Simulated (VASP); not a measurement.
Energy against volume of NbC (rock salt). Method: PBEsol GGA, VASP's PBE PAW potentials (set 64) (plane waves; VASP). Run with 520 eV cut-off, 14×14×14 Γ-centred mesh, first-order Methfessel-Paxton smearing of 0.10 eV, potentials Nb_sv C.

| V (Å³/atom) | E (eV/atom) |
|---|---|
| 10.341 | -10.88448 |
| 10.671 | -10.91836 |
| 11.001 | -10.92904 |
| 11.332 | -10.91986 |

Q: Fit these four points and predict the energy of the run at 11.662 Å³/atom.

A: A cubic in V^(−2/3), the third-order Birch-Murnaghan form, passes through the four points with V0 = 11.01 Å³/atom and B0 = 319 GPa, and gives -10.8938 eV/atom there. The run gave -10.8937 eV/atom, +0.1 meV/atom from the fit; all five points give B0 = 320 GPa.

The compound is NbC in the rock salt structure. It was relaxed first.
